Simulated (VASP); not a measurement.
Consider the following.

```yaml
crystal:
  lattice:
    - [4.28085, 0.00000, 0.00000]
    - [0.00000, 4.28085, 0.00000]
    - [0.00000, 0.00000, 4.28085]
  atoms:
    - { symbol: Tl, position: [0.00000, 0.00000, 0.00000] }
    - { symbol: I, position: [0.50000, 0.50000, 0.50000] }
```

Method: PBE GGA, VASP's PBE PAW potentials (set 64) (plane waves; VASP). Settings: 400 eV cut-off, 6×6×6 Γ-centred mesh, Gaussian smearing of 0.050 eV, potentials Tl_d I.

Problem. Predict the energy per atom (σ→0).

Solution. 
```yaml
energy per atom (σ→0): -2.504 eV/atom
```

Only differences to runs with the same potentials and settings are physical.

The structure comes from a computed database's TlI entry (Pm-3m); how it stands against other phases isn't given here. It was relaxed first.
